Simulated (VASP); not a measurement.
# CoSi with PBE + D3(BJ) + U: from relaxation to properties, part 5 of 12

What structure does CoSi take at this level, and what are its properties? The start is a computed cell from the Materials Project.

VASP 6.6.1; PBE with D3(BJ), DFT+U (Co d 3 eV), spin-polarised from a ferromagnetic start; plane waves and PAW (Co, Si).

Still holding for the runs below: A U on the itinerant d states of such a compound is hard to justify; it moves the bands at the Fermi level.

So far. Step 3 (Second relaxation): It ends with a largest force of 0.005 eV/Å and a pressure of -0.03 GPa. The volume moved by under 0.01 %: the run met its threshold at the first step. Step 4 (Single point with fields (PBE + D3(BJ) + U)): In this run the pressure is -0.02 GPa, small enough to go on.

## 5. Bands along the symmetry lines (PBE + D3(BJ) + U)

The mesh alone shows little of the dispersion and can miss band extrema, so KPOINTS_OPT adds a path through the symmetry points after the self-consistent cycle.

Input file INCAR:

```
SYSTEM = CoSi
PREC = Accurate
ENCUT = 400
EDIFF = 1E-06
NELM = 100
ISMEAR = 0
SIGMA = 0.05
LREAL = .FALSE.
ALGO = Normal
GGA = PE
IVDW = 12
NBANDS = 55
ISPIN = 2
MAGMOM = 2 2 2 2 0 0 0 0
LDAU = .TRUE.
LDAUTYPE = 2
LDAUL = 2 -1
LDAUU = 3 0
LDAUJ = 0 0
LDAUPRINT = 1
LASPH = .TRUE.
LMAXMIX = 4
LORBIT = 11
LWAVE = .FALSE.
LCHARG = .FALSE.
KPAR = 4
```

Input file POSCAR:

```
CoSi
1.0
    4.3353836542      0.0000000000      0.0000000000
    0.0000000000      4.3353836542      0.0000000000
    0.0000000000      0.0000000000      4.3353836542
Co Si
4 4
Direct
    0.8542424464      0.6457575536      0.3542424464
    0.6457575536      0.3542424464      0.8542424464
    0.3542424464      0.8542424464      0.6457575536
    0.1457575536      0.1457575536      0.1457575536
    0.1565623114      0.3434376886      0.6565623114
    0.3434376886      0.6565623114      0.1565623114
    0.6565623114      0.1565623114      0.3434376886
    0.8434376886      0.8434376886      0.8434376886
```

Input file KPOINTS:

```
Automatic mesh
0
Gamma
6 6 6
0 0 0
```

Input file KPOINTS_OPT:

```
Line mode
12
Line-mode
Reciprocal
  0.00000000   0.00000000   0.00000000 GAMMA
  0.00000000   0.50000000   0.00000000 X

  0.00000000   0.50000000   0.00000000 X
  0.50000000   0.50000000   0.00000000 M

  0.50000000   0.50000000   0.00000000 M
  0.00000000   0.00000000   0.00000000 GAMMA

  0.00000000   0.00000000   0.00000000 GAMMA
  0.50000000   0.50000000   0.50000000 R

  0.50000000   0.50000000   0.50000000 R
  0.00000000   0.50000000   0.00000000 X

  0.50000000   0.50000000   0.00000000 M
  0.50000000   0.50000000   0.50000000 R
```

Potentials, in the order of the species: Co and Si (PBE family, release 64).

Started as:

```bash
> mpirun -np 4 vasp_std
```

The log of the run:

```text
[... set-up lines as in an earlier step ...]
 entering main loop
       N       E                     dE             d eps       ncg     rms          rms(c)
DAV:   1     0.340109295627E+03    0.34011E+03   -0.16470E+04  5280   0.911E+02
DAV:   2    -0.108120692857E+02   -0.35092E+03   -0.31476E+03  5287   0.242E+02
DAV:   3    -0.456668663139E+02   -0.34855E+02   -0.31918E+02  5824   0.839E+01
DAV:   4    -0.466504488409E+02   -0.98358E+00   -0.97796E+00  6226   0.146E+01
DAV:   5    -0.466772107017E+02   -0.26762E-01   -0.26756E-01  6962   0.205E+00    0.311E+01
DAV:   6    -0.511766635871E+02   -0.44995E+01   -0.25403E+01  6527   0.785E+01    0.232E+01
DAV:   7    -0.438798682940E+02    0.72968E+01   -0.16757E+01  6566   0.581E+01    0.804E+00
DAV:   8    -0.438663982923E+02    0.13470E-01   -0.74266E-01  7263   0.500E+00    0.339E+00
DAV:   9    -0.439645191762E+02   -0.98121E-01   -0.10186E-01  8204   0.289E+00    0.157E+00
DAV:  10    -0.439920359142E+02   -0.27517E-01   -0.51799E-02  8215   0.189E+00    0.732E-01
DAV:  11    -0.439957217932E+02   -0.36859E-02   -0.20266E-02  6838   0.797E-01    0.311E-01
DAV:  12    -0.439964440593E+02   -0.72227E-03   -0.24998E-03  6046   0.352E-01    0.155E-01
DAV:  13    -0.439967024457E+02   -0.25839E-03   -0.27427E-04  6775   0.102E-01    0.410E-02
DAV:  14    -0.439967314054E+02   -0.28960E-04   -0.92107E-05  6602   0.626E-02    0.206E-02
DAV:  15    -0.439967366129E+02   -0.52075E-05   -0.13404E-05  5952   0.211E-02    0.105E-02
DAV:  16    -0.439967378464E+02   -0.12335E-05   -0.17260E-06  4169   0.877E-03    0.510E-03
DAV:  17    -0.439967378618E+02   -0.15381E-07   -0.83096E-07  3411   0.549E-03
   1 F= -.48207271E+02 E0= -.48206581E+02  d E =-.138133E-02  mag=     0.0001
 Start KPOINTS_OPT (optional k-point list driver)
k-point batch [1-24\72]
       N       E                     dE             ncg
DAV:   1     0.202794861782E+05   -0.17278E+03     5280
DAV:   2     0.120092798986E+05   -0.82702E+04     5288
DAV:   3     0.111783130315E+05   -0.83097E+03     5852
DAV:   4     0.111558145953E+05   -0.22498E+02     6312
DAV:   5     0.111551418461E+05   -0.67275E+00     7821
DAV:   6     0.111551364632E+05   -0.53829E-02     6456
DAV:   7     0.111551362574E+05   -0.20580E-03     7916
DAV:   8     0.111551362562E+05   -0.11969E-05     4930
DAV:   9     0.111551362561E+05   -0.18240E-06     4072
[...]
k-point batch [49-72\72]
       N       E                     dE             ncg
DAV:   1     0.202026378332E+05   -0.14168E+05     5280
DAV:   2     0.118915947936E+05   -0.83110E+04     5287
DAV:   3     0.110640784633E+05   -0.82752E+03     5824
DAV:   4     0.110404614042E+05   -0.23617E+02     6155
DAV:   5     0.110397729954E+05   -0.68841E+00     7478
DAV:   6     0.110397674733E+05   -0.55222E-02     6602
DAV:   7     0.110397672132E+05   -0.26006E-03     7660
DAV:   8     0.110397672119E+05   -0.12912E-05     5186
DAV:   9     0.110397672118E+05   -0.16978E-06     3828
```

Run time: 98 s. Hardware: 4 MPI ranks of AMD EPYC 7R43, shared host; peak memory 1.2 GiB; 6.5 min of CPU time.

From OUTCAR (step 5):

```text
   k-points           NKPTS =     24   k-points in BZ     NKDIM =     24   number of bands    NBANDS=     55

   NELECT =      52.0000    total number of electrons

atom =   1  type =  1  l = 2

 onsite density matrix

spin component  1

  0.7670  0.0150 -0.0108 -0.0150  0.0049
  0.0150  0.7670  0.0011 -0.0150 -0.0118
 -0.0108  0.0011  0.7998 -0.0097 -0.0000
 -0.0150 -0.0150 -0.0097  0.7670 -0.0069
  0.0049 -0.0118 -0.0000 -0.0069  0.7998

spin component  2

 occupancies and eigenvectors

  o =  0.7479  v =  0.0000  0.0000  0.0000  0.0000  0.0000  0.6844 -0.6773  0.1584  0.0071 -0.2185      0.0000  0.0000  0.0000  0.0000  0.0000  0.0000  0.0000  0.0000  0.0000  0.0000
  o =  0.7479  v =  0.0000  0.0000  0.0000  0.0000  0.0000  0.3869  0.3993  0.2185  0.7862  0.1584      0.0000  0.0000  0.0000  0.0000  0.0000  0.0000  0.0000  0.0000  0.0000  0.0000
  o =  0.7479  v =  0.6480 -0.7096  0.1384 -0.0616 -0.2315  0.0000  0.0000  0.0000  0.0000  0.0000      0.0000  0.0000  0.0000  0.0000  0.0000  0.0000  0.0000  0.0000  0.0000  0.0000
  o =  0.7479  v =  0.4453  0.3385  0.2315  0.7838  0.1384  0.0000  0.0000  0.0000  0.0000  0.0000      0.0000  0.0000  0.0000  0.0000  0.0000  0.0000  0.0000  0.0000  0.0000  0.0000
  o =  0.7971  v =  0.0000  0.0000  0.0000  0.0000  0.0000  0.5774  0.5774 -0.0000 -0.5774 -0.0000      0.0000  0.0000  0.0000  0.0000  0.0000  0.0000  0.0000  0.0000  0.0000  0.0000
  o =  0.7971  v =  0.5774  0.5774 -0.0000 -0.5774 -0.0000  0.0000  0.0000  0.0000  0.0000  0.0000      0.0000  0.0000  0.0000  0.0000  0.0000  0.0000  0.0000  0.0000  0.0000  0.0000
  o =  0.8038  v =  0.0000  0.0000  0.0000  0.0000  0.0000 -0.2075  0.0394  0.9594 -0.1681 -0.0820      0.0000  0.0000  0.0000  0.0000  0.0000  0.0000  0.0000  0.0000  0.0000  0.0000
  o =  0.8038  v =  0.0000  0.0000  0.0000  0.0000  0.0000  0.0743 -0.2168  0.0820 -0.1425  0.9594      0.0000  0.0000  0.0000  0.0000  0.0000  0.0000  0.0000  0.0000  0.0000  0.0000
  o =  0.8039  v = -0.1984  0.0164  0.9628 -0.1820  0.0187  0.0000  0.0000  0.0000  0.0000  0.0000      0.0000  0.0000  0.0000  0.0000  0.0000  0.0000  0.0000  0.0000  0.0000  0.0000
  o =  0.8039  v =  0.0956 -0.2196 -0.0187 -0.1240  0.9628  0.0000  0.0000  0.0000  0.0000  0.0000      0.0000  0.0000  0.0000  0.0000  0.0000  0.0000  0.0000  0.0000  0.0000  0.0000

atom =   2  type =  1  l = 2

 onsite density matrix

spin component  1

  0.7670 -0.0150 -0.0108  0.0150  0.0049
 -0.0150  0.7670 -0.0011 -0.0150  0.0118
 -0.0108 -0.0011  0.7998  0.0097 -0.0000
  0.0150 -0.0150  0.0097  0.7670  0.0069
  0.0049  0.0118 -0.0000  0.0069  0.7998

spin component  2

 occupancies and eigenvectors

  o =  0.7479  v =  0.0000  0.0000  0.0000  0.0000  0.0000  0.2509 -0.5198  0.1848 -0.7707  0.1968      0.0000  0.0000  0.0000  0.0000  0.0000  0.0000  0.0000  0.0000  0.0000  0.0000
  o =  0.7479  v =  0.0000  0.0000  0.0000  0.0000  0.0000  0.7451  0.5898  0.1968 -0.1553 -0.1848      0.0000  0.0000  0.0000  0.0000  0.0000  0.0000  0.0000  0.0000  0.0000  0.0000
  o =  0.7479  v =  0.3012 -0.4784  0.1977 -0.7796  0.1834  0.0000  0.0000  0.0000  0.0000  0.0000      0.0000  0.0000  0.0000  0.0000  0.0000  0.0000  0.0000  0.0000  0.0000  0.0000
  o =  0.7479  v =  0.7263  0.6240  0.1834 -0.1023 -0.1977  0.0000  0.0000  0.0000  0.0000  0.0000      0.0000  0.0000  0.0000  0.0000  0.0000  0.0000  0.0000  0.0000  0.0000  0.0000
  o =  0.7971  v =  0.0000  0.0000  0.0000  0.0000  0.0000  0.5774 -0.5774 -0.0000  0.5774  0.0000      0.0000  0.0000  0.0000  0.0000  0.0000  0.0000  0.0000  0.0000  0.0000  0.0000
  o =  0.7971  v =  0.5774 -0.5774 -0.0000  0.5774  0.0000  0.0000  0.0000  0.0000  0.0000  0.0000      0.0000  0.0000  0.0000  0.0000  0.0000  0.0000  0.0000  0.0000  0.0000  0.0000
  o =  0.8038  v =  0.0000  0.0000  0.0000  0.0000  0.0000 -0.2018 -0.0243  0.9628  0.1776 -0.0153      0.0000  0.0000  0.0000  0.0000  0.0000  0.0000  0.0000  0.0000  0.0000  0.0000
[...]
o =  0.7479  v =  0.0000  0.0000  0.0000  0.0000  0.0000 -0.2234  0.7645 -0.0379 -0.5411 -0.2672      0.0000  0.0000  0.0000  0.0000  0.0000  0.0000  0.0000  0.0000  0.0000  0.0000
  o =  0.7479  v =  0.0000  0.0000  0.0000  0.0000  0.0000  0.7538 -0.1834 -0.2672 -0.5704  0.0379      0.0000  0.0000  0.0000  0.0000  0.0000  0.0000  0.0000  0.0000  0.0000  0.0000
  o =  0.7479  v =  0.7849 -0.3528 -0.2513 -0.4321  0.0979  0.0000  0.0000  0.0000  0.0000  0.0000      0.0000  0.0000  0.0000  0.0000  0.0000  0.0000  0.0000  0.0000  0.0000  0.0000
  o =  0.7479  v = -0.0458  0.7027 -0.0979 -0.6568 -0.2513  0.0000  0.0000  0.0000  0.0000  0.0000      0.0000  0.0000  0.0000  0.0000  0.0000  0.0000  0.0000  0.0000  0.0000  0.0000
  o =  0.7971  v =  0.0000  0.0000  0.0000  0.0000  0.0000  0.5774  0.5774 -0.0000  0.5774  0.0000      0.0000  0.0000  0.0000  0.0000  0.0000  0.0000  0.0000  0.0000  0.0000  0.0000
  o =  0.7971  v =  0.5774  0.5774  0.0000  0.5774 -0.0000  0.0000  0.0000  0.0000  0.0000  0.0000      0.0000  0.0000  0.0000  0.0000  0.0000  0.0000  0.0000  0.0000  0.0000  0.0000
  o =  0.8038  v =  0.0000  0.0000  0.0000  0.0000  0.0000  0.1259 -0.2196  0.1714  0.0937 -0.9475      0.0000  0.0000  0.0000  0.0000  0.0000  0.0000  0.0000  0.0000  0.0000  0.0000
  o =  0.8038  v =  0.0000  0.0000  0.0000  0.0000  0.0000 -0.1809 -0.0186 -0.9475  0.1995 -0.1714      0.0000  0.0000  0.0000  0.0000  0.0000  0.0000  0.0000  0.0000  0.0000  0.0000
  o =  0.8039  v =  0.0917 -0.2192 -0.0001  0.1275 -0.9629  0.0000  0.0000  0.0000  0.0000  0.0000      0.0000  0.0000  0.0000  0.0000  0.0000  0.0000  0.0000  0.0000  0.0000  0.0000
  o =  0.8039  v = -0.2002  0.0207 -0.9629  0.1795  0.0001  0.0000  0.0000  0.0000  0.0000  0.0000      0.0000  0.0000  0.0000  0.0000  0.0000  0.0000  0.0000  0.0000  0.0000  0.0000

 E-fermi :  12.8553

 spin component 1
 k-point     1 :       0.0000    0.0000    0.0000
  band No.  band energies     occupation
    ...
     23      11.8380      1.00000
     24      11.8380      1.00000
     25      12.8081      0.90878
     26      12.8081      0.90878
     27      12.8081      0.90878
     28      15.6820      0.00000
     29      15.6820      0.00000
     30      15.6820      0.00000
     31      16.0865      0.00000
     32      16.0865      0.00000
    ...

 k-point     2 :       0.1667    0.0000    0.0000
  band No.  band energies     occupation
    ...
     22      11.7867      1.00000
     23      11.8590      1.00000
     24      12.0238      1.00000
     25      12.5594      1.00000
     26      12.7279      0.99984
     27      13.3380      0.00000
     28      14.9838      0.00000
     29      15.1106      0.00000
     30      15.3732      0.00000
     31      15.6045      0.00000
    ...

 Edisp (eV)   -4.21053

  Total      -0.01087    -0.01087    -0.01087     0.00000    -0.00000     0.00000
  in kB      -0.21368    -0.21368    -0.21368     0.00000    -0.00000     0.00000
  external pressure =       -0.21 kB  Pullay stress =        0.00 kB

 POSITION                                       TOTAL-FORCE (eV/Angst)
 -----------------------------------------------------------------------------------
      3.70347      2.79961      1.53578        -0.002806      0.002806     -0.002806
      2.79961      1.53578      3.70347         0.002806     -0.002806     -0.002806
      1.53578      3.70347      2.79961        -0.002806     -0.002806      0.002806
      0.63191      0.63191      0.63191         0.002806      0.002806      0.002806
      0.67876      1.48893      2.84645        -0.002516      0.002516     -0.002516
      1.48893      2.84645      0.67876         0.002516     -0.002516     -0.002516
      2.84645      0.67876      1.48893        -0.002516     -0.002516      0.002516
      3.65663      3.65663      3.65663         0.002516      0.002516      0.002516
 -----------------------------------------------------------------------------------
    total drift:                                0.000000      0.000000      0.000000

  FREE ENERGIE OF THE ION-ELECTRON SYSTEM (eV)
  ---------------------------------------------------
  free  energy   TOTEN  =       -48.2072714896 eV

  energy  without entropy=      -48.2058901590  energy(sigma->0) =      -48.20658082

 magnetization (x)
# of ion       s       p       d       tot
------------------------------------------
    1       -0.000  -0.000   0.000   0.000
    2       -0.000  -0.000   0.000   0.000
    3       -0.000  -0.000   0.000   0.000
    4       -0.000  -0.000   0.000   0.000
    5       -0.000  -0.000   0.000  -0.000
    6       -0.000  -0.000   0.000  -0.000
    7       -0.000  -0.000   0.000  -0.000
    8       -0.000  -0.000   0.000  -0.000
--------------------------------------------------
tot         -0.000  -0.000   0.000   0.000

[... 8 parts as in an earlier step ...]

[... 13 further parts left out ...]
```

Numbers from this step:

```yaml
scf_cycles: 17
bands: 55
pressure: -0.02137 GPa
```

Both spin channels agree. Electronic bands along the path, in eV, zero at the Fermi level; # counts the bands kept:

```
          point    #22    #23    #24    #25    #26    #27   #28   #29
              Γ  -1.02  -1.02  -0.05  -0.05  -0.05   2.83  2.83  2.83
0.45 of the way  -0.98  -0.79  -0.36  -0.19   0.76   1.96  1.99  2.26
              X  -0.80  -0.80  -0.55  -0.55   1.12   1.12  1.71  1.71
0.45 of the way  -0.96  -0.96  -0.39  -0.39   1.01   1.01  2.54  2.54
              M  -1.24  -1.24  -0.01  -0.01   0.69   0.69  2.31  2.31
0.45 of the way  -1.09  -0.83  -0.61  -0.20   0.95   1.79  2.29  2.39
              Γ  -1.02  -1.02  -0.05  -0.05  -0.05   2.83  2.83  2.83
0.55 of the way  -1.28  -1.01  -0.59  -0.20   0.48   1.47  2.21  3.50
              R  -1.48  -1.48  -0.23  -0.23  -0.23  -0.23  6.01  6.01
0.55 of the way  -1.11  -1.11  -0.43  -0.43   0.97   0.97  2.59  2.59
              X  -0.80  -0.80  -0.55  -0.55   1.12   1.12  1.71  1.71
      jump to M  -1.24  -1.24  -0.01  -0.01   0.69   0.69  2.31  2.31
0.55 of the way  -1.32  -1.32  -0.30  -0.30   0.25   0.25  3.79  3.79
              R  -1.48  -1.48  -0.23  -0.23  -0.23  -0.23  6.01  6.01
```

Of the projections kept (Co, Si), the largest for each band there; the rest of the weight can lie on other orbitals:

```
point      #22      #23      #24      #25      #26      #27      #28      #29
    Γ  Co 0.99  Co 0.99  Co 0.96  Co 0.96  Co 0.96  Co 0.59  Co 0.59  Co 0.59
    X  Co 0.97  Co 0.97  Co 0.97  Co 0.97  Co 0.89  Co 0.89  Co 0.82  Co 0.82
    M  Co 0.98  Co 0.98  Co 0.91  Co 0.91  Co 0.88  Co 0.88  Co 0.76  Co 0.76
    Γ  Co 0.99  Co 0.99  Co 0.96  Co 0.96  Co 0.96  Co 0.59  Co 0.59  Co 0.59
    R  Co 0.99  Co 0.99  Co 0.95  Co 0.95  Co 0.95  Co 0.95  Si 0.75  Si 0.75
    X  Co 0.97  Co 0.97  Co 0.97  Co 0.97  Co 0.89  Co 0.89  Co 0.82  Co 0.82
```

There is no gap in this state.

Of the bands kept, 2 cross the Fermi level on this path.

(Part 5 of 12 ends here.)

[Lines on the potential files, build, host, timing and source positions are cut from VASP's logs without a mark.]

[Logs are printed without paths, hosts, clocks, repeated set-up lines and the standing remarks that a program may print on its own settings, such as how far it seeks lower states.]

[Hosts, paths, dates, database ids (printed as entryN), source tags and the programs' standing remarks are cut or masked in the printed files.]

[A measured line is paired with the nearest computed mode of its activity, which favours agreement.]

[In band tables of VASP the shares of atoms and orbitals are scaled to a sum of 1 inside the atoms' spheres.]
